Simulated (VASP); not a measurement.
These are PBEsol GGA, VASP's PBE PAW potentials (set 64) (plane waves; VASP) values and carry that method's errors.

Gaps are without spin-orbit coupling.

- volume per atom = 9.27 Å³/atom
- band gap (over mesh and band path) = 4.19 eV
- smallest direct gap (over mesh and band path) = 4.58 eV

### Question
Which relaxed crystal gives these values?
A) WO3, P4/nmm (129)
B) BN, P6_3/mmc (194)
C) HgF, I4/mmm (139)
D) Ag2S, P2_1/m (11)

### Answer
B, BN, P6_3/mmc (194)
